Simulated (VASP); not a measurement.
BaTiO₃ (space group Amm2): the measured cell of entry 9014492 of the Crystallography Open Database is

Space group Amm2 (No. 38); a = 3.983 Å, b = 5.675 Å, c = 5.695 Å, α = β = γ = 90.00°

```tsv
atom	site	symmetry	x	y	z
Ba	2a	mm2	0.0000	0.0000	0.0000
Ti	2b	mm2	0.5000	0.5000	0.0170
O	2a	mm2	0.0000	0.0000	0.4890
O	4e	m..	0.5000	0.2561	0.2484
```
(The calculation used a cell of 5 atoms; values per cell refer to that cell.)

Level of theory: r2SCAN+rVV10, VASP's PBE PAW potentials (set 64) (plane waves; VASP). Settings: 520 eV cut-off, 6×6×6 Γ-centred mesh, tetrahedra with Blöchl corrections, potentials Ba_sv Ti_sv O.

The calculation is for a static lattice at zero pressure; the measurement, whose temperature isn't given here, holds thermal and zero-point expansion. The entry's conditions were not checked, so it may have been measured under pressure.

### Question
How far does the relaxed conventional cell lie from the measured one?

### Answer

```
             measured  computed  difference
-----------  --------  --------  ----------
a (Å)           3.983     3.978      -0.1 %
b (Å)           5.675     5.704      +0.5 %
c (Å)           5.695     5.727      +0.6 %
V (Å³/atom)     12.87     12.99      +1.0 %
```

The structure comes from a measured BaTiO3 entry (Amm2) of the Crystallography Open Database, whose conditions weren't checked. It was relaxed first. Symmetry was kept, so distortions that lower it aren't found.
